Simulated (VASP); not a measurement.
# LaS (P6_3/mmc) in VASP: a series of runs

Runs on LaS. Level: PBEsol. Tasks: relaxation of shape and atoms at fixed volume.

Program: VASP 6.6.1. These are calculated values, not measurements. Logs are shortened: lines on timing, memory, paths and dates and some standing lists are left out, and cuts for length are marked.

## 1. The cell of the first run

The structure is hexagonal, space group P6_3/mmc (No. 194). The conventional cell has a = 4.014 Å, b = 4.014 Å, c = 6.912 Å, α = 90.00°, β = 90.00°, γ = 120.00°. La (site symmetry -6m2) has 6 S at 2.89 Å within 3.8 Å. Within 3.8 Å of S (site symmetry -3m) lie 6 La at 2.89 Å and 2 S at 3.46 Å.

## 2. Relaxation of shape and atoms at fixed volume, PBEsol (24.11 Å³/atom)

Contents of INCAR:

```
SYSTEM = LaS
PREC = Accurate ; ENCUT = 600
EDIFF = 1E-6 ; ISMEAR = 0
SIGMA = 0.05 ; LREAL = .False.
LASPH = .True. ; NELM = 60
ALGO = Normal ; ISIF = 4
LWAVE = .False. ; LCHARG = .False.
GGA = PS ; IBRION = 2
NSW = 60 ; EDIFFG = -0.01
```

Contents of KPOINTS:

```
regular mesh
0
Gamma
  8 8 6
  0 0 0
```

Contents of POSCAR:

```
LaS
1.0
    4.0139430340      0.0000000000      0.0000000000
   -2.0069715170      3.4761766368      0.0000000000
    0.0000000000      0.0000000000      6.9118288214
La S
2 2
Direct
    0.3333333333      0.6666666667      0.2500000000
    0.6666666667      0.3333333333      0.7500000000
    0.0000000000      0.0000000000      0.0000000000
    0.0000000000      0.0000000000      0.5000000000
```

Potentials or basis: VASP PAW PBE potentials, release 64 (La, S).

Launch:

```
cat potpaw_PBE.64/La/POTCAR potpaw_PBE.64/S/POTCAR > POTCAR
mpirun -np 1 vasp_std > vasp.out
```

OUTCAR:

```text
SYSTEM = LaS
   PREC = Accurate
   ENCUT = 600
   EDIFF = 1E-6
   ISMEAR = 0
   LREAL = .False.
   LASPH = .True.
   NELM = 60
   ISIF = 4
   GGA = PS
   IBRION = 2
   NSW = 60
   EDIFFG = -0.01

 ion  position               nearest neighbor table
   1  0.333  0.667  0.250-   3 2.89   4 2.89   3 2.89   4 2.89   3 2.89   4 2.89
   2  0.667  0.333  0.750-   3 2.89   4 2.89   3 2.89   4 2.89   3 2.89   4 2.89
   3  0.000  0.000  0.000-   1 2.89   2 2.89   2 2.89   1 2.89   2 2.89   1 2.89
   4  0.000  0.000  0.500-   1 2.89   2 2.89   2 2.89   1 2.89   2 2.89   1 2.89

  LATTYP: Found a hexagonal cell.
 ALAT       =     4.0139430340
 C/A-ratio  =     1.7219548865

  Lattice vectors:

 A1 = (   4.0139430340,   0.0000000000,   0.0000000000)
 A2 = (  -2.0069715170,   3.4761766368,   0.0000000000)
 A3 = (   0.0000000000,   0.0000000000,   6.9118288214)

Analysis of symmetry for initial positions (statically):
=====================================================================
 Subroutine PRICEL returns:
 Original cell was already a primitive cell.

 Routine SETGRP: Setting up the symmetry group for a
 hexagonal supercell.

 Subroutine GETGRP returns: Found 24 space group operations
 (whereof 12 operations were pure point group operations)
 out of a pool of 24 trial point group operations.

The static configuration has the point symmetry D_3d.
 The point group associated with its full space group is D_6h.

Analysis of symmetry for dynamics (positions and initial velocities):
=====================================================================
 Subroutine PRICEL returns:
 Original cell was already a primitive cell.

 Routine SETGRP: Setting up the symmetry group for a
 hexagonal supercell.

 Subroutine GETGRP returns: Found 24 space group operations
 (whereof 12 operations were pure point group operations)
 out of a pool of 24 trial point group operations.

The dynamic configuration has the point symmetry D_3d.
 The point group associated with its full space group is D_6h.

 Subroutine INISYM returns: Found 24 space group operations
 (whereof 12 operations are pure point group operations),
 and found     1 'primitive' translations

----------------------------------------------------------------------------------------

                                     Primitive cell

  volume of cell :      96.4420

  direct lattice vectors                    reciprocal lattice vectors
     4.013943034  0.000000000  0.000000000     0.249131587  0.143836189  0.000000000
    -2.006971517  3.476176637  0.000000000     0.000000000  0.287672378  0.000000000
     0.000000000  0.000000000  6.911828821     0.000000000  0.000000000  0.144679509

  length of vectors
     4.013943034  4.013943034  6.911828821     0.287672378  0.287672378  0.144679509

  position of ions in fractional coordinates (direct lattice)
     0.333333333  0.666666667  0.250000000
     0.666666667  0.333333333  0.750000000
     0.000000000  0.000000000  0.000000000
     0.000000000  0.000000000  0.500000000

  ion indices of the primitive-cell ions
   primitive index   ion index
                 1           1
                 2           2
                 3           3
                 4           4

----------------------------------------------------------------------------------------

 KPOINTS: regular mesh

Automatic generation of k-mesh.
 Grid dimensions read from file:
 generate k-points for:    8    8    6

 Generating k-lattice:

  Cartesian coordinates                     Fractional coordinates (reciprocal lattice)
     0.031141448  0.017979524  0.000000000     0.125000000  0.000000000  0.000000000
     0.000000000  0.035959047  0.000000000     0.000000000  0.125000000  0.000000000
     0.000000000  0.000000000  0.024113251     0.000000000  0.000000000  0.166666667

  Length of vectors
     0.035959047  0.035959047  0.024113251

  Shift w.r.t. Gamma in fractional coordinates (k-lattice)
     0.000000000  0.000000000  0.000000000

 Subroutine IBZKPT returns following result:
 ===========================================

 Found     40 irreducible k-points:

 Following reciprocal coordinates:
            Coordinates               Weight
  0.000000  0.000000  0.000000      1.000000
  0.125000  0.000000  0.000000      6.000000
  0.250000  0.000000  0.000000      6.000000
  0.375000  0.000000  0.000000      6.000000
  0.500000  0.000000  0.000000      3.000000
  0.125000  0.125000  0.000000      6.000000
[... 16 lines left out ...]
  0.250000  0.000000  0.333333     12.000000
  0.375000  0.000000  0.333333     12.000000
 [... further k-points ...]
   k-points           NKPTS =     40   k-points in BZ     NKDIM =     40   number of bands    NBANDS=     21
   number of dos      NEDOS =    301   number of ions     NIONS =      4
   total plane-waves  NPLWV =  57344
   dimension x,y,z NGX =    32 NGY =   32 NGZ =   56
   dimension x,y,z NGXF=    64 NGYF=   64 NGZF=  112
   ions per type =               2   2
   NGX,Y,Z   is equivalent  to a cutoff of  13.25, 13.25, 13.47 a.u.
   NGXF,Y,Z  is equivalent  to a cutoff of  26.51, 26.51, 26.94 a.u.
 SYSTEM =  LaS
   PREC   = accura    normal or accurate (medium, high low for compatibility)
   ISTART =      0    job   : 0-new  1-cont  2-samecut
   ICHARG =      2    charge: 1-file 2-atom 10-const
   ISPIN  =      1    spin polarized calculation?
   LNONCOLLINEAR =      F non collinear calculations
   LSORBIT =      F    spin-orbit coupling
   LASPH  =      T    aspherical Exc in radial PAW
   ENCUT  =  600.0 eV  44.10 Ry    6.64 a.u.   8.02  8.02 13.80*2*pi/ulx,y,z
   NELM   =     60;   NELMIN=  2; NELMDL= -5     # of ELM steps
   EDIFF  = 0.1E-05   stopping-criterion for ELM
   LREAL  =      F    real-space projection
   EDIFFG = -.1E-01   stopping-criterion for IOM
   NSW    =     60    number of steps for IOM
   IBRION =      2    ionic relax: 0-MD 1-quasi-New 2-CG
   NFREE  =      1    steps in history (QN), initial steepest desc. (CG)
   ISIF   =      4    stress and relaxation
   ISYM   =      2    0-nonsym 1-usesym 2-fastsym
   POTIM  = 0.5000    time-step for ionic-motion
   TEBEG  =    0.0;   TEEND  =   0.0 temperature during run
   PSTRESS=    0.0 pullay stress
   NELECT =      34.0000    total number of electrons
   NUPDOWN=      -1.0000    fix difference up-down
   EMIN   =  10.00;   EMAX   =-10.00  energy-range for DOS
   EFERMI =   0.00;   METHOD = LEGACY
   ISMEAR =     0;   SIGMA  =   0.05  broadening in eV -4-tet -1-fermi 0-gaus
   EFERMI_NEDOS =   21; number of points for ismear=-14 and -15
   IALGO  =     38    algorithm
   IMIX   =      4    mixing-type and parameters
     AMIX     =   0.40;   BMIX     =  1.00
     AMIX_MAG =   1.60;   BMIX_MAG =  1.00
  volume/ion in A,a.u.               =      24.11       162.71
  Fermi-wavevector in a.u.,A,eV,Ry     =   1.156500  2.185469 18.197700  1.337493
  Thomas-Fermi vector in A             =   2.293120
   LORBIT       =      0    0 simple, 1 ext, 2 COOP (PROOUT), +10 PAW based schemes
   GGA     = PS    functional components
   LHFCALC =     F    Hartree Fock is set to
   AEXX    =    0.0000 exact exchange contribution
   IVDW    =     0    specifies the selected vdW correction
   LEPSILON=     F    determine dielectric tensor
   LRPA    =     F    only Hartree local field effects (RPA)
 conjugate gradient relaxation of ions
 non-spin polarized calculation
 Gauss-broadening in eV      SIGMA  =   0.05
  energy-cutoff  :      600.00
  volume of cell :       96.44
 maximum number of plane-waves:      3240
   NGX = 17   NGY = 17   NGZ = 27

--------------------------------------- Ionic step        1  -------------------------------------------

 number of electron      34.0000006 magnetization

 Free energy of the ion-electron system (eV)
  ---------------------------------------------------
  ext. energy  EPLUGINS =         0.00000000
  ---------------------------------------------------
  free energy    TOTEN  =       -28.11681988 eV

  energy without entropy =      -28.11363774  energy(sigma->0) =      -28.11522881

------------------------ aborting loop because EDIFF is reached ----------------------------------------

  FORCE on cell =-STRESS in cart. coord.  units (eV):
  Direction    XX          YY          ZZ          XY          YZ          ZX
  --------------------------------------------------------------------------------------
  -------------------------------------------------------------------------------------
  Total        1.0193356      1.0193356      1.1081079      0.0000000      0.0000000      0.0000000
  in kB       16.9340852     16.9340852     18.4088485      0.0000000      0.0000000      0.0000000
  external PRESSURE =      17.4256730 kB  Pullay stress =       0.0000000 kB

 VOLUME and BASIS-vectors are now :
 -----------------------------------------------------------------------------
  energy-cutoff  :      600.00
  volume of cell :       96.44
      direct lattice vectors                 reciprocal lattice vectors
     4.013943034  0.000000000  0.000000000     0.249131587  0.143836189  0.000000000
    -2.006971517  3.476176637  0.000000000     0.000000000  0.287672378  0.000000000
     0.000000000  0.000000000  6.911828821     0.000000000  0.000000000  0.144679509

 POSITION                                       TOTAL-FORCE (eV/Angst)
 -----------------------------------------------------------------------------------
     -0.00000      2.31745      1.72796        -0.000000      0.000000      0.000000
      2.00697      1.15873      5.18387         0.000000     -0.000000      0.000000
      0.00000      0.00000      0.00000         0.000000      0.000000      0.000000
      0.00000      0.00000      3.45591         0.000000      0.000000      0.000000
 -----------------------------------------------------------------------------------
    total drift:                               -0.000000      0.000000     -0.000000

  FREE ENERGIE OF THE ION-ELECTRON SYSTEM (eV)
  ---------------------------------------------------
  free  energy   TOTEN  =       -28.1168198829 eV

  energy  without entropy=      -28.1136377391  energy(sigma->0) =      -28.11522881

--------------------------------------- Ionic step        2  -------------------------------------------

 number of electron      34.0000006 magnetization

 Free energy of the ion-electron system (eV)
  ---------------------------------------------------
  ext. energy  EPLUGINS =         0.00000000
  ---------------------------------------------------
  free energy    TOTEN  =       -28.11686602 eV

  energy without entropy =      -28.11368992  energy(sigma->0) =      -28.11527797

 E-fermi :   9.0906     XC(G=0): -10.4235

 val. band max:        9.0531787934   @ k =   0.3750   0.1250   0.5000
 cond. band min:       9.0919476727   @ k =   0.3750   0.2500   0.3333
 fundamental gap:      0.0387688793
 Fermi energy:         9.0906226353

 k-point     1 :       0.0000    0.0000    0.0000
  band No.  band energies     occupation
      1     -23.7778      2.00000
      2     -23.6998      2.00000
      3      -8.7121      2.00000
      4      -7.3468      2.00000
      5      -7.2666      2.00000
      6      -7.2666      2.00000
[... 13 lines left out ...]
     20       9.7207      0.00000
     21       9.8534      0.00000

 k-point     2 :       0.1250    0.0000    0.0000
  band No.  band energies     occupation
      1     -23.7643      2.00000
      2     -23.6920      2.00000
      3      -8.6183      2.00000
      4      -7.5181      2.00000
      5      -7.3704      2.00000
      6      -7.3496      2.00000
[... 13 lines left out ...]
     20      10.1213      0.00000
     21      10.3828      0.00000
[... 487 lines left out ...]
      5      -7.6154      2.00000
      6      -7.4453      2.00000
[... 13 lines left out ...]
     20      10.3989      0.00000
     21      10.7123      0.00000

 k-point    24 :       0.3750    0.0000    0.3333
  band No.  band energies     occupation
      1     -23.6853      2.00000
      2     -23.6673      2.00000
      3      -8.4101      2.00000
      4      -8.2125      2.00000
      5      -7.6825      2.00000
      6      -7.4606      2.00000
[... 13 lines left out ...]
     20      10.7587      0.00000
     21      10.8422      0.00000

 [... further k-points ...]
[... 5 lines left out ...]
  --------------------------------------------------------------------------------------
  -------------------------------------------------------------------------------------
  Total        1.0435358      1.0435358      1.0756410      0.0000000     -0.0000000      0.0000000
  in kB       17.3361214     17.3361214     17.8694799      0.0000000     -0.0000000      0.0000000
  external PRESSURE =      17.5139076 kB  Pullay stress =       0.0000000 kB

 VOLUME and BASIS-vectors are now :
 -----------------------------------------------------------------------------
  energy-cutoff  :      600.00
  volume of cell :       96.44
      direct lattice vectors                 reciprocal lattice vectors
     4.012511031  0.000000000  0.000000000     0.249220499  0.143887522 -0.000000000
    -2.006255515  3.474936486 -0.000000000    -0.000000000  0.287775044  0.000000000
     0.000000000  0.000000000  6.916763151    -0.000000000  0.000000000  0.144576296

 POSITION                                       TOTAL-FORCE (eV/Angst)
 -----------------------------------------------------------------------------------
     -0.00000      2.31662      1.72919        -0.000000     -0.000000      0.000000
      2.00626      1.15831      5.18757         0.000000      0.000000      0.000000
      0.00000      0.00000     -0.00000        -0.000000     -0.000000      0.000000
      0.00000      0.00000      3.45838        -0.000000     -0.000000      0.000000
 -----------------------------------------------------------------------------------
    total drift:                               -0.000000      0.000000     -0.000000

  FREE ENERGIE OF THE ION-ELECTRON SYSTEM (eV)
  ---------------------------------------------------
  free  energy   TOTEN  =       -28.1168660169 eV

  energy  without entropy=      -28.1136899222  energy(sigma->0) =      -28.11527797

 reached required accuracy - stopping structural energy minimisation
```

It took 97 s on 1 thread of Intel Xeon 6975P-C (Granite Rapids), shared host; peak memory 0.29 GiB.

What came out:

```
Free energy               : -28.1169 eV
Energy gained by relaxing : 0.0 meV/atom
Ionic steps               : 2
Pressure after relaxing   : 1.8 GPa
Band gap on the k mesh    : zero (bands 17 and 18 overlap by 1.14 eV)
```

Final structure:
```
La S
1.0
     4.01251    0.00000    0.00000
    -2.00626    3.47494    0.00000
     0.00000    0.00000    6.91676
La S
2 2
Direct
  0.33333 0.66667 0.25000
  0.66667 0.33333 0.75000
  0.00000 0.00000 0.00000
  0.00000 0.00000 0.50000
```

Caveat: the PAW data sets were made with another functional, which shifts forces and pressure a little; spin-orbit coupling is left out, which moves the levels of the heavy elements.

(Part 1 of 2 ends here.)

The gap in the log of VASP goes by the Fermi energy; the results here count the filled bands.